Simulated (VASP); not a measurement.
Method: PBEsol GGA, VASP's PBE PAW potentials (set 64) (plane waves; VASP).

A VASP calculation is set up with these files.

KPOINTS:
```
k-points along high-symmetry lines
10
Line-mode
Reciprocal
  0.000000   0.000000   0.000000 ! GAMMA
  0.500000  -0.000000   0.000000 ! M

  0.500000  -0.000000   0.000000 ! M
  0.333333   0.333333   0.000000 ! K

  0.333333   0.333333   0.000000 ! K
  0.000000   0.000000   0.000000 ! GAMMA

  0.000000   0.000000   0.000000 ! GAMMA
  0.000000   0.000000   0.500000 ! A

  0.000000   0.000000   0.500000 ! A
  0.500000  -0.000000   0.500000 ! L

  0.500000  -0.000000   0.500000 ! L
  0.333333   0.333333   0.500000 ! H

  0.333333   0.333333   0.500000 ! H
  0.000000   0.000000   0.500000 ! A

  0.500000  -0.000000   0.500000 ! L
  0.500000  -0.000000   0.000000 ! M

  0.333333   0.333333   0.500000 ! H
  0.333333   0.333333   0.000000 ! K
```

INCAR:
```
# general
SYSTEM =TiSe2
PREC   =Accurate
ENCUT  =400
LREAL  =.False.
LASPH  =.True.
ICHARG =11

# electronic loop
EDIFF  =1E-7
NELM   =100
ALGO   =Normal
LMAXMIX=4

# smearing
ISMEAR =0
SIGMA  =0.05

# functional
GGA    =PS

# output
LWAVE  =.False.
LCHARG =.False.
LORBIT =11
```

### POSCAR
```
TiSe2
1
    1.7364954081    -3.0076983406     0.0000000000
    1.7364954081     3.0076983406     0.0000000000
    0.0000000000     0.0000000000     5.9137245590
Ti Se
1 2
Direct
  0.0000000000   0.0000000000   0.0000000000
  0.3333330000   0.6666670000   0.2617782822
  0.6666670000   0.3333330000   0.7382217178
```

POTCAR, in this order: Ti_sv Se (PBE.64 set). Program: vasp_std. Read from the step before: CHGCAR.

Output

**OUTCAR**
```
 ion  position               nearest neighbor table
   1  0.000  0.000  0.000-   2 2.53   3 2.53   3 2.53   2 2.53   3 2.53   2 2.53
   2  0.333  0.667  0.262-   1 2.53   1 2.53   1 2.53
   3  0.667  0.333  0.738-   1 2.53   1 2.53   1 2.53
  LATTYP: Found a hexagonal cell.
 ALAT       =     3.4729908739
 C/A-ratio  =     1.7027757266
 Subroutine PRICEL returns:
 Original cell was already a primitive cell.
 Subroutine GETGRP returns: Found 12 space group operations
The static configuration has the point symmetry D_3d.
The dynamic configuration has the point symmetry D_3d.
 Subroutine INISYM returns: Found 12 space group operations
   k-points           NKPTS =     90   k-points in BZ     NKDIM =     90   number of bands    NBANDS=     16
   number of dos      NEDOS =    301   number of ions     NIONS =      3
   total plane-waves  NPLWV =  23040
   dimension x,y,z NGX =    24 NGY =   24 NGZ =   40
   dimension x,y,z NGXF=    48 NGYF=   48 NGZF=   80
   ions per type =               1   2
   PREC   = accura    normal or accurate (medium, high low for compatibility)
   ISTART =      0    job   : 0-new  1-cont  2-samecut
   ICHARG =     11    charge: 1-file 2-atom 10-const
   ISPIN  =      1    spin polarized calculation?
   LNONCOLLINEAR =      F non collinear calculations
   LSORBIT =      F    spin-orbit coupling
   INIWAV =      1    electr: 0-lowe 1-rand  2-diag
   ENCUT  =  400.0 eV  29.40 Ry    5.42 a.u.   5.66  5.66  9.64*2*pi/ulx,y,z
   NELM   =    100;   NELMIN=  2; NELMDL= -5     # of ELM steps
   EDIFF  = 0.1E-06   stopping-criterion for ELM
   LREAL  =      F    real-space projection
   NLSPLINE    = F    spline interpolate recip. space projectors
   LMAXMIX     =    4 max onsite mixed and CHGCAR
   VOSKOWN=      0    Vosko Wilk Nusair interpolation
   EDIFFG = 0.1E-05   stopping-criterion for IOM
   NSW    =      0    number of steps for IOM
   NBLOCK =      1;   KBLOCK =      1    inner block; outer block
   IBRION =     -1    ionic relax: 0-MD 1-quasi-New 2-CG
   NFREE  =      0    steps in history (QN), initial steepest desc. (CG)
   ISIF   =      2    stress and relaxation
   ISYM   =      2    0-nonsym 1-usesym 2-fastsym
...
```

**OSZICAR**
```
       N       E                     dE             d eps       ncg     rms          rms(c)
DAV:   1     0.172713786735E+03    0.17271E+03   -0.10430E+04  2888   0.125E+03
DAV:   2    -0.457406652790E+01   -0.17729E+03   -0.17573E+03  3408   0.337E+02
DAV:   3    -0.181811627486E+02   -0.13607E+02   -0.13172E+02  4408   0.896E+01
DAV:   4    -0.185912783422E+02   -0.41012E+00   -0.40939E+00  3640   0.147E+01
DAV:   5    -0.186066847952E+02   -0.15406E-01   -0.15400E-01  4280   0.231E+00
DAV:   6    -0.186068321627E+02   -0.14737E-03   -0.14737E-03  3552   0.208E-01
DAV:   7    -0.186068352903E+02   -0.31276E-05   -0.31276E-05  4336   0.249E-02
DAV:   8    -0.186068353227E+02   -0.32423E-07   -0.32769E-07  3512   0.245E-03
   1 F= -.18606835E+02 E0= -.18605231E+02  d E =-.320908E-02
```

### OUTCAR
```
 val. band max:        5.5265264755   @ k =   0.2222   0.0000   0.0000

 cond. band min:       5.5654251032   @ k =   0.4630   0.0741   0.0000



 k-point     1 :       0.0000    0.0000    0.0000
  band No.  band energies     occupation
      1     -52.0437      2.00000
      2     -28.3941      2.00000
      3     -28.3709      2.00000
      4     -28.3709      2.00000
      5      -8.9932      2.00000
      6      -7.4212      2.00000
      7      -0.4695      2.00000
      8       2.9694      2.00000
      9       2.9694      2.00000
     10       5.5090      1.72781
     11       5.7131      0.00000
     12       5.7131      0.00000
     13       5.7601      0.00000
     14       5.8622      0.00000
     15       5.8622      0.00000
     16       8.6165      0.00000

 k-point     2 :       0.0556    0.0000    0.0000
  band No.  band energies     occupation
      1     -52.0434      2.00000
      2     -28.3933      2.00000
      3     -28.3743      2.00000
      4     -28.3717      2.00000
      5      -8.9568      2.00000
      6      -7.4079      2.00000
      7      -0.4219      2.00000
      8       2.8763      2.00000
      9       2.9793      2.00000
     10       5.2417      2.00000
     11       5.4077      1.99993
     12       5.4991      1.83210
     13       5.7348      0.00000
     14       6.0983      0.00000
     15       6.1341      0.00000
     16       8.4941      0.00000

 k-point     3 :       0.1111    0.0000    0.0000
  band No.  band energies     occupation
      1     -52.0425      2.00000
      2     -28.3912      2.00000
      3     -28.3839      2.00000
      4     -28.3738      2.00000
      5      -8.8493      2.00000
      6      -7.3698      2.00000
      7      -0.2807      2.00000
      8       2.6324      2.00000
      9       3.0060      2.00000
     10       4.4724      2.00000
     11       5.0385      2.00000
     12       5.3987      1.99998
     13       5.6888      0.00007
     14       6.2636      0.00000
...
```

The density is held fixed in this step, so its total energy and stress have no physical meaning. Without a dispersion term in the relaxation, distances and binding between the weakly bound layers, chains or molecules are unreliable, and so is what depends on them.

The compound is TiSe2 in the 1T layered structure. It was relaxed first, which changed the volume by -5 %.
